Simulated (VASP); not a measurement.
All values below come from PBE GGA, VASP's PBE PAW potentials (set 64) (plane waves; VASP).

A VASP calculation is set up with these files.

### KPOINTS
```
Automatic mesh
0
Gamma
3 3 3
0 0 0
```

**INCAR**
```
# general
SYSTEM =Ga8P8
PREC   =Accurate
ENCUT  =400
LREAL  =Auto
LASPH  =.TRUE.   # aspherical one-centre terms

# electronic loop
EDIFF  =1E-6   # SCF stop (eV)
NELM   =100   # most electronic steps
ALGO   =Normal   # blocked Davidson
LMAXMIX=4   # l cut-off of mixed one-centre charges

# smearing
ISMEAR =0   # Gaussian
SIGMA  =0.05   # width (eV)

# functional
GGA    =PE   # PBE

# ions
IBRION =2
NSW    =60   # most ionic steps
ISIF   =3   # ions, shape and volume
EDIFFG =-0.02   # ionic stop

# output
LWAVE  =.FALSE.
LCHARG =.FALSE.
```

**POSCAR**
```
Ga8P8
1.0
  0.0000000000   5.4978579226   5.4978579226
  5.4978579226   0.0000000000   5.4978579226
  5.4978579226   5.4978579226   0.0000000000
Ga P
8 8
Cart
  0.0000000000   0.0000000000   0.0000000000
  2.7489289613   2.7489289613   0.0000000000
  2.7489289613   0.0000000000   2.7489289613
  5.4978579226   2.7489289613   2.7489289613
  0.0000000000   2.7489289613   2.7489289613
  2.7489289613   5.4978579226   2.7489289613
  2.7489289613   2.7489289613   5.4978579226
  5.4978579226   5.4978579226   5.4978579226
  1.3744644806   1.3744644806   1.3744644806
  4.1233934420   4.1233934420   1.3744644806
  4.1233934419   1.3744644806   4.1233934420
  6.8723224032   4.1233934420   4.1233934420
  1.3744644806   4.1233934419   4.1233934419
  4.1233934420   6.8723224032   4.1233934419
  4.1233934419   4.1233934419   6.8723224032
  6.8723224032   6.8723224032   6.8723224032
```

POTCAR, in this order: Ga_d P (PBE.64 set). Program: vasp_std.

What VASP printed:

### OSZICAR
```
       N       E                     dE             d eps       ncg     rms          rms(c)
DAV:   1     0.142399457419E+04    0.14240E+04   -0.52778E+04   712   0.213E+03
DAV:   2     0.200811414864E+03   -0.12232E+04   -0.11877E+04   736   0.598E+02
DAV:   3    -0.529047809936E+02   -0.25372E+03   -0.24020E+03   856   0.191E+02
DAV:   4    -0.734788625274E+02   -0.20574E+02   -0.20208E+02   816   0.544E+01
DAV:   5    -0.749992956054E+02   -0.15204E+01   -0.15136E+01  1068   0.147E+01    0.117E+01
DAV:   6    -0.730529114647E+02    0.19464E+01   -0.44179E+00   976   0.151E+01    0.737E+00
DAV:   7    -0.728888057518E+02    0.16411E+00   -0.18662E+00   828   0.379E+00    0.297E+00
DAV:   8    -0.728941741919E+02   -0.53684E-02   -0.33644E-01   836   0.441E+00    0.470E-01
DAV:   9    -0.728929323759E+02    0.12418E-02   -0.48957E-02   816   0.219E+00    0.153E-01
DAV:  10    -0.728942008758E+02   -0.12685E-02   -0.93307E-03   912   0.374E-01    0.850E-02
DAV:  11    -0.728949912421E+02   -0.79037E-03   -0.11128E-03   880   0.105E-01    0.258E-02
DAV:  12    -0.728950093497E+02   -0.18108E-04   -0.66770E-05   906   0.401E-02    0.191E-02
DAV:  13    -0.728950106393E+02   -0.12895E-05   -0.82149E-06   720   0.133E-02    0.154E-02
DAV:  14    -0.728950118513E+02   -0.12120E-05   -0.55358E-06   628   0.165E-02    0.433E-03
DAV:  15    -0.728950119395E+02   -0.88192E-07   -0.76895E-07   448   0.466E-03
   1 F= -.72895012E+02 E0= -.72895012E+02  d E =-.728950E+02
       N       E                     dE             d eps       ncg     rms          rms(c)
DAV:   1    -0.729057031550E+02   -0.10691E-01   -0.15370E-01   900   0.343E+00    0.604E-01
DAV:   2    -0.728977344621E+02    0.79687E-02   -0.19842E-02   884   0.133E+00    0.287E-01
DAV:   3    -0.728954850077E+02    0.22495E-02   -0.40133E-03   916   0.531E-01    0.495E-02
DAV:   4    -0.728953278219E+02    0.15719E-03   -0.78513E-04   828   0.189E-01    0.333E-02
DAV:   5    -0.728953193968E+02    0.84251E-05   -0.57929E-05   880   0.323E-02    0.365E-02
DAV:   6    -0.728953205746E+02   -0.11778E-05   -0.87812E-07   436   0.523E-03    0.406E-02
DAV:   7    -0.728953040974E+02    0.16477E-04   -0.28828E-05   866   0.294E-02    0.157E-02
DAV:   8    -0.728953038380E+02    0.25944E-06   -0.13514E-06   432   0.468E-03
   2 F= -.72895304E+02 E0= -.72895304E+02  d E =-.291899E-03
```

### OUTCAR
```
------------------------ aborting loop because EDIFF is reached ----------------------------------------
  FORCE on cell =-STRESS in cart. coord.  units (eV):
  Direction    XX          YY          ZZ          XY          YZ          ZX
  --------------------------------------------------------------------------------------
  Total       -0.0609551     -0.0609551     -0.0609551      0.0000000     -0.0000000      0.0000000
  in kB       -0.2929559     -0.2929559     -0.2929559      0.0000000     -0.0000000      0.0000000
  external PRESSURE =      -0.2929559 kB  Pullay stress =       0.0000000 kB
  volume of cell :      333.36
      direct lattice vectors                 reciprocal lattice vectors
     0.000000000  5.503379632  5.503379632    -0.090853264  0.090853264  0.090853264
     5.503379632 -0.000000000  5.503379632     0.090853264 -0.090853264  0.090853264
     5.503379632  5.503379632  0.000000000     0.090853264  0.090853264 -0.090853264
  FREE ENERGIE OF THE ION-ELECTRON SYSTEM (eV)
  ---------------------------------------------------
  free  energy   TOTEN  =       -72.8953038380 eV

  energy  without entropy=      -72.8953038380  energy(sigma->0) =      -72.89530384

 reached required accuracy - stopping structural energy minimisation
```
(Selected blocks of OUTCAR.)

### CONTCAR
```
Ga8P8
   1.00000000000000
     0.0000000000000000    5.5033796320203789    5.5033796320203789
     5.5033796320203789   -0.0000000000000000    5.5033796320203789
     5.5033796320203789    5.5033796320203789    0.0000000000000000
  Ga              P
     8     8
Direct
     0.0000000000000000    0.0000000000000000    0.0000000000000000
     0.0000000000000000    0.0000000000000000    0.5000000000000000
     0.0000000000000000    0.5000000000000000    1.0000000000000000
     0.0000000000000000    0.5000000000000000    0.5000000000000000
     0.5000000000000000    0.0000000000000000    1.0000000000000000
     0.5000000000000000    0.0000000000000000    0.5000000000000000
     0.5000000000000000    0.5000000000000000    1.0000000000000000
     0.5000000000000000    0.5000000000000000    0.5000000000000000
     0.1250000000000000    0.1250000000000000    0.1250000000000000
     0.1250000000000000    0.1250000000000000    0.6250000000000000
     0.1250000000000000    0.6250000000000000    0.1250000000000000
     0.1250000000000000    0.6250000000000000    0.6250000000000000
     0.6250000000000000    0.1250000000000000    0.1250000000000000
     0.6250000000000000    0.1250000000000000    0.6250000000000000
     0.6250000000000000    0.6250000000000000    0.1250000000000000
     0.6250000000000000    0.6250000000000000    0.6250000000000000
```

File OUTCAR:
```
 val. band max:        4.3675382001   @ k =   0.0000   0.0000   0.0000

 cond. band min:       5.9491143674   @ k =   0.0000   0.0000   0.0000


 Fermi energy:         4.6396010623

 k-point     1 :       0.0000    0.0000    0.0000
  band No.  band energies     occupation
      1     -10.2502      2.00000
      2     -10.2502      2.00000
      3     -10.2502      2.00000
      4     -10.2159      2.00000
      5     -10.2159      2.00000
      6     -10.2159      2.00000
      7     -10.2159      2.00000
      8     -10.1439      2.00000
      9     -10.1439      2.00000
     10     -10.1439      2.00000
     11     -10.1214      2.00000
     12     -10.1214      2.00000
     13     -10.1214      2.00000
     14     -10.1214      2.00000
     15     -10.1214      2.00000
     16     -10.1214      2.00000
     17     -10.1214      2.00000
     18     -10.1214      2.00000
     19     -10.0848      2.00000
     20     -10.0848      2.00000
     21     -10.0848      2.00000
     22     -10.0848      2.00000
     23     -10.0848      2.00000
     24     -10.0848      2.00000
     25     -10.0844      2.00000
     26     -10.0844      2.00000
     27     -10.0844      2.00000
     28     -10.0529      2.00000
     29     -10.0529      2.00000
     30     -10.0463      2.00000
     31     -10.0463      2.00000
     32     -10.0463      2.00000
     33     -10.0463      2.00000
     34     -10.0463      2.00000
     35     -10.0463      2.00000
     36     -10.0463      2.00000
     37     -10.0463      2.00000
     38     -10.0332      2.00000
     39     -10.0332      2.00000
     40     -10.0332      2.00000
     41      -7.9117      2.00000
     42      -5.9385      2.00000
     43      -5.9385      2.00000
     44      -5.9385      2.00000
     45      -5.9385      2.00000
     46      -5.0770      2.00000
     47      -5.0770      2.00000
     48      -5.0770      2.00000
     49      -2.2555      2.00000
     50      -2.2555      2.00000
     51      -2.2555      2.00000
...
```

The cell is a 2×2×2 supercell of zinc-blende GaP's primitive cell. The primitive cell's X and L points fold onto Γ here, so both band edges printed at Γ don't mean that the gap is direct.
